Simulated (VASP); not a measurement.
OSZICAR of a VASP run on MnSb (NiAs type):

OSZICAR:
```
       N       E                     dE             d eps       ncg     rms          rms(c)
DAV:   1     0.295748703135E+03    0.29575E+03   -0.18350E+04  4592   0.135E+03
DAV:   2    -0.118172035367E+02   -0.30757E+03   -0.29808E+03  4118   0.377E+02
DAV:   3    -0.278265371415E+02   -0.16009E+02   -0.15452E+02  4923   0.933E+01
DAV:   4    -0.281918154112E+02   -0.36528E+00   -0.36382E+00  4391   0.134E+01
DAV:   5    -0.281991781028E+02   -0.73627E-02   -0.73595E-02  4800   0.227E+00    0.146E+01
DAV:   6    -0.298171086322E+02   -0.16179E+01   -0.37243E+01  4324   0.584E+01    0.208E+01
DAV:   7    -0.262458043484E+02    0.35713E+01   -0.14635E+01  4175   0.410E+01    0.628E+00
DAV:   8    -0.263698076951E+02   -0.12400E+00   -0.83636E-01  4204   0.490E+00    0.282E+00
DAV:   9    -0.263553164143E+02    0.14491E-01   -0.20793E-01  4299   0.381E+00    0.121E+00
DAV:  10    -0.263585980524E+02   -0.32816E-02   -0.16459E-02  4353   0.913E-01    0.780E-01
DAV:  11    -0.263594329110E+02   -0.83486E-03   -0.18254E-03  4602   0.374E-01    0.413E-01
DAV:  12    -0.263598913635E+02   -0.45845E-03   -0.16013E-03  4532   0.342E-01    0.158E-01
DAV:  13    -0.263599273767E+02   -0.36013E-04   -0.14391E-04  4257   0.815E-02    0.107E-01
DAV:  14    -0.263599340589E+02   -0.66822E-05   -0.84335E-05  4328   0.696E-02    0.414E-02
DAV:  15    -0.263599350281E+02   -0.96915E-06   -0.39288E-06  4129   0.145E-02    0.166E-02
DAV:  16    -0.263599336939E+02    0.13342E-05   -0.67283E-07  4418   0.479E-03    0.457E-03
DAV:  17    -0.263599338167E+02   -0.12277E-06   -0.22236E-07  2939   0.411E-03    0.218E-03
DAV:  18    -0.263599339860E+02   -0.16933E-06   -0.42322E-08  2046   0.151E-03    0.124E-03
DAV:  19    -0.263599340885E+02   -0.10243E-06   -0.10836E-08  2030   0.775E-04    0.391E-04
DAV:  20    -0.263599340597E+02    0.28751E-07   -0.24815E-09  2027   0.422E-04
   1 F= -.26359934E+02 E0= -.26359642E+02  d E =-.874955E-03  mag=     6.4217
```

Which electronic solver shows in the log?

It is blocked Davidson (ALGO = Normal, or the opening steps of other solvers). The INCAR had ALGO = Normal.

How was spin treated?

Collinear spin (ISPIN = 2): the summary line carries one mag value, 6.42 μB in the cell.

Can the final energy be trusted as converged?

The calculation finished and met its thresholds. It stopped with EDIFF = 1E-7, NELM = 100 (PBE GGA, plane waves, VASP's PBE PAW potentials (set 64)).

The compound is MnSb in the NiAs type structure. This cell was strained or had an atom moved on purpose.
